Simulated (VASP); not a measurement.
A convergence study with VASP on InP (space group no. 216 when undisturbed): one setting is varied, all else stays as given below, so the limit is that of these other settings. One atom is moved off its site, so that forces are finite.

```
CELL_PARAMETERS angstrom
      0.00000     2.92619     2.92619
      2.92619     0.00000     2.92619
      2.92619     2.92619     0.00000
ATOMIC_POSITIONS crystal
  In 0.00493 0.00493 0.00493
  P  0.25000 0.25000 0.25000
```

The numbers are results of LDA (Ceperley-Alder, Perdew-Zunger), VASP's LDA PAW potentials (set 64) (plane waves; VASP), not measurements. The tightest run used: 300 eV cut-off, 17×17×17 Γ-centred mesh, Fermi-Dirac smearing of 0.020 eV, potentials In_d P.

Unless said otherwise, spin-orbit coupling is left out, though it shifts the bands of the heavy elements here. Gaps are read on the run's mesh, which can miss a band edge.

Question: The settings run are 2×2×2 mesh; 3×3×3 mesh; 4×4×4 mesh; 5×5×5 mesh; 6×6×6 mesh; 8×8×8 mesh; 9×9×9 mesh; 10×10×10 mesh; 11×11×11 mesh; 13×13×13 mesh; 14×14×14 mesh; 15×15×15 mesh; 17×17×17 mesh. From which on does the energy per atom stay within 0.005 eV/atom of the tightest run?

Answer: From 8×8×8 mesh on: it is off by 0.0013 there and by no more than 0.005 in any finer run, while 6×6×6 mesh is off by 0.0074.
```tsv
setting	E (eV/atom)	pressure (GPa)	gap on the mesh (eV)	irreducible k-points	difference judged (eV/atom)
2×2×2 mesh	-3.8650	2.82	0.317	4	0.9651
3×3×3 mesh	-4.6141	-0.33	0.423	6	0.2159
4×4×4 mesh	-4.7688	-0.97	0.457	13	0.0613
5×5×5 mesh	-4.8099	-1.13	0.470	19	0.0202
6×6×6 mesh	-4.8226	-1.16	0.475	32	0.0074
8×8×8 mesh	-4.8288	-1.15	0.478	65	0.0013
9×9×9 mesh	-4.8295	-1.15	0.479	85	0.0006
10×10×10 mesh	-4.8298	-1.15	0.479	116	0.0003
11×11×11 mesh	-4.8299	-1.14	0.479	146	0.0002
13×13×13 mesh	-4.8300	-1.14	0.479	231	0.0001
14×14×14 mesh	-4.8301	-1.14	0.479	288	0.0000
15×15×15 mesh	-4.8300	-1.14	0.479	344	0.0000
17×17×17 mesh	-4.8301	-1.14	0.479	489	0.0000
```

Left out are rungs that failed or repeat a setting and relaxations that didn't move; long series are thinned to 24 rows.

The structure is a typed InP crystal (space group no. 216). The cell was not relaxed at this level, it is distorted from the ideal structure.
